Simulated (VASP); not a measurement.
# TiAs (P4/mmm) in VASP: further runs, part 2 of 2

VASP 6.6.1. Earlier steps stand in the parts before.

### 5 Single point, PBEsol-based global hybrid with 25 % exact exchange

This run uses another cell than the first one, of 18.42 Å³/atom.

POSCAR

```
TiAs
1.0
    3.5424233059      0.0000000000      0.0000000000
    0.0000000000      3.5424233059      0.0000000000
    0.0000000000      0.0000000000      2.9354712656
Ti As
1 1
Direct
    0.0000000000      0.0000000000      0.0000000000
    0.5000000000      0.5000000000      0.0000000000
```

INCAR.step1

```
SYSTEM = TiAs
ALGO = Normal
EDIFF = 1E-5
ENCUT = 400
GGA = PE
GGA_COMPAT = .False.
ISIF = 2
ISMEAR = -1
LASPH = .True.
LCHARG = .False.
LREAL = .False.
LWAVE = .True.
NBANDS = 16
NELM = 120
PREC = Accurate
SIGMA = 0.05
```

INCAR.step2

```
SYSTEM = TiAs
AEXX = 0.25
ALGO = Normal
EDIFF = 1E-6
ENCUT = 400
GGA = PS
GGA_COMPAT = .False.
ISIF = 2
ISMEAR = -1
ISTART = 1
LASPH = .True.
LCHARG = .False.
LHFCALC = .True.
LREAL = .False.
LWAVE = .False.
NBANDS = 16
NELM = 120
PREC = Accurate
PRECFOCK = Normal
SIGMA = 0.05
```

KPOINTS

```
k-points
0
Gamma
  4 4 5
  0 0 0
```

Potentials or basis: VASP PAW PBE potentials, release 64 (Ti_sv, As).

Run with:

```
$ cat potpaw_PBE.64/Ti_sv/POTCAR potpaw_PBE.64/As/POTCAR > POTCAR
$ cp INCAR.step1 INCAR
$ mpirun -np 1 vasp_std > vasp.out
$ cp INCAR.step2 INCAR
$ mpirun -np 1 vasp_std > vasp.out
```

OUTCAR:

```text
SYSTEM = TiAs
   AEXX = 0.25
   EDIFF = 1E-6
   ENCUT = 400
   GGA = PS
   ISIF = 2
   ISMEAR = -1
   ISTART = 1
   LASPH = .True.
   LHFCALC = .True.
   LREAL = .False.
   NELM = 120
   PREC = Accurate
   PRECFOCK = Normal

 ion  position               nearest neighbor table
   1  0.000  0.000  0.000-   2 2.50   2 2.50   2 2.50   2 2.50
   2  0.500  0.500  0.000-   1 2.50   1 2.50   1 2.50   1 2.50

  LATTYP: Found a simple tetragonal cell.
 ALAT       =     3.5424233059
 C/A-ratio  =     0.8286619108

  Lattice vectors:

 A1 = (   3.5424233059,   0.0000000000,   0.0000000000)
 A2 = (   0.0000000000,   3.5424233059,   0.0000000000)
 A3 = (   0.0000000000,   0.0000000000,   2.9354712656)

Analysis of symmetry for initial positions (statically):
=====================================================================
 Subroutine PRICEL returns:
 Original cell was already a primitive cell.

 Routine SETGRP: Setting up the symmetry group for a
 simple tetragonal supercell.

 Subroutine GETGRP returns: Found 16 space group operations
 (whereof 16 operations were pure point group operations)
 out of a pool of 16 trial point group operations.

The static configuration has the point symmetry D_4h.

Analysis of symmetry for dynamics (positions and initial velocities):
=====================================================================
 Subroutine PRICEL returns:
 Original cell was already a primitive cell.

 Routine SETGRP: Setting up the symmetry group for a
 simple tetragonal supercell.

 Subroutine GETGRP returns: Found 16 space group operations
 (whereof 16 operations were pure point group operations)
 out of a pool of 16 trial point group operations.

The dynamic configuration has the point symmetry D_4h.

 Subroutine INISYM returns: Found 16 space group operations
[... 112 lines left out ...]
  Fermi-wavevector in a.u.,A,eV,Ry     =   1.265120  2.390729 21.776497  1.600527
  Thomas-Fermi vector in A             =   2.398389
   LORBIT       =      0    0 simple, 1 ext, 2 COOP (PROOUT), +10 PAW based schemes
   GGA     = PS    functional components
   LHFCALC =     T    Hartree Fock is set to
   PRECFOCK=normal    Normal, Fast or Accurate (Low or Medium for compatibility)
   ENCUT4O =  -1.0   cutoff for four orbital integrals eV
   NKREDX  =     1    reduce k-point grid by
   NKREDY  =     1    reduce k-point grid by
   NKREDZ  =     1    reduce k-point grid by
   AEXX    =    0.2500 exact exchange contribution
   HFSCREEN=    0.0000 screening length (either q_TF or 0.3 A-1)
   HFSCREENC=   0.0000 screening length for correlation (either q_TF or 0.3 A-1)
   ENCUTFOCK=  -1.0 apply spherical cutoff to Coloumb kernel
   IVDW    =     0    specifies the selected vdW correction
   LEPSILON=     F    determine dielectric tensor
   LRPA    =     F    only Hartree local field effects (RPA)
 non-spin polarized calculation
  energy-cutoff  :      400.00
  volume of cell :       36.84
 maximum number of plane-waves:       688
 NGX is ok and might be reduce to    24
  NGX = 18; NGY = 18; NGZ = 16

 number of electron      17.0000008 magnetization

 Free energy of the ion-electron system (eV)
  ---------------------------------------------------
  ext. energy  EPLUGINS =         0.00000000
  ---------------------------------------------------
  free energy    TOTEN  =       -17.89458994 eV

  energy without entropy =      -17.88794190  energy(sigma->0) =      -17.89126592

 E-fermi :   7.4172     XC(G=0):  -8.6956

 val. band max:        6.9423686588   @ k =   0.0000   0.0000   0.4000
 cond. band min:       7.4428452102   @ k =   0.2500   0.2500   0.2000
 fundamental gap:      0.5004765513
 Fermi energy:         7.4172415880

 k-point     1 :       0.0000    0.0000    0.0000
  band No.  band energies     occupation
      1     -55.2032      2.00000
      2     -29.9952      2.00000
      3     -29.9952      2.00000
      4     -29.5631      2.00000
      5      -7.9381      2.00000
      6       4.7027      2.00000
[... 319 lines left out ...]
      3     -30.0325      2.00000
      4     -29.8856      2.00000
      5      -4.3847      2.00000
      6       3.3703      2.00000
[... 8 lines left out ...]
     15      16.2050      0.00000
     16      16.2050      0.00000

------------------------ aborting loop because EDIFF is reached ----------------------------------------

  FORCE on cell =-STRESS in cart. coord.  units (eV):
  Direction    XX          YY          ZZ          XY          YZ          ZX
  --------------------------------------------------------------------------------------
  -------------------------------------------------------------------------------------
  Total       -0.1838779     -0.1838779     -0.1619772      0.0000000      0.0000000      0.0000000
  in kB       -7.9976307     -7.9976307     -7.0450762      0.0000000      0.0000000      0.0000000
  external PRESSURE =      -7.6801126 kB  Pullay stress =       0.0000000 kB

 VOLUME and BASIS-vectors are now :
 -----------------------------------------------------------------------------
  energy-cutoff  :      400.00
  volume of cell :       36.84
      direct lattice vectors                 reciprocal lattice vectors
     3.542423306  0.000000000  0.000000000     0.282292632  0.000000000  0.000000000
     0.000000000  3.542423306  0.000000000     0.000000000  0.282292632  0.000000000
     0.000000000  0.000000000  2.935471266     0.000000000  0.000000000  0.340660804

 POSITION                                       TOTAL-FORCE (eV/Angst)
 -----------------------------------------------------------------------------------
      0.00000      0.00000      0.00000         0.000000      0.000000      0.000000
      1.77121      1.77121      0.00000         0.000000      0.000000      0.000000
 -----------------------------------------------------------------------------------
    total drift:                                0.000000      0.000000      0.000000

  FREE ENERGIE OF THE ION-ELECTRON SYSTEM (eV)
  ---------------------------------------------------
  free  energy   TOTEN  =       -17.8945899435 eV

  energy  without entropy=      -17.8879418998  energy(sigma->0) =      -17.89126592
```

Run time: 14 min. Hardware: 1 thread of Intel Xeon 8259CL, shared host; peak memory 0.15 GiB.

Results:

| Property | Result |
| --- | --- |
| Free energy | -17.8946 eV |
| Pressure | -0.8 GPa |
| Band gap on the k mesh | zero (an odd number of electrons rules out a gap without spin polarisation) |

Stress tensor (GPa, compression positive):
```
-0.80  0.00  0.00
 0.00 -0.80  0.00
 0.00  0.00 -0.70
```

Caveat: the k points lie up to 0.44 Å⁻¹ apart, too coarse for converged energies and pressures of a metal; the PAW data sets were made with another functional, which shifts forces and pressure a little; an odd number of electrons without spin polarisation forces a metal; a magnetic or distorted state may lie lower.

### 6 Summary

| level | cell | cutoff (eV) | share of exact exchange | gap on the mesh (eV) | pressure (GPa) |
| --- | --- | --- | --- | --- | --- |
| PBE0 | a = 3.572, b = 3.572, c = 2.967 Å, 2 atoms | 400 | 0.25 | none | -0.8 |
| r2SCAN50 | a = 3.586, b = 3.586, c = 2.809 Å, 2 atoms | 440 | 0.5 | none | -0.5 |
| HF | a = 3.586, b = 3.586, c = 2.809 Å, 2 atoms | 400 | 1 | none | 8.9 |
| PBEsol-based global hybrid with 25 % exact exchange | a = 3.542, b = 3.542, c = 2.935 Å, 2 atoms | 400 | 0.25 | none | -0.8 |

Alike in all rows: task single point; potentials or basis VASP PAW PBE potentials, release 64 (Ti_sv, As); no spin polarisation; k mesh 4 × 4 × 5; smearing fermi-dirac 0.05 eV.

Caveats: all runs use coarse meshes; the PAW data sets were made with another functional, which shifts forces and pressure a little; an odd number of electrons without spin polarisation forces a metal; a magnetic or distorted state may lie lower.

Total energies depend on the potentials used, so only differences within one code and one set of settings carry meaning.

The gap in the log of VASP goes by the Fermi energy; the results here count the filled bands.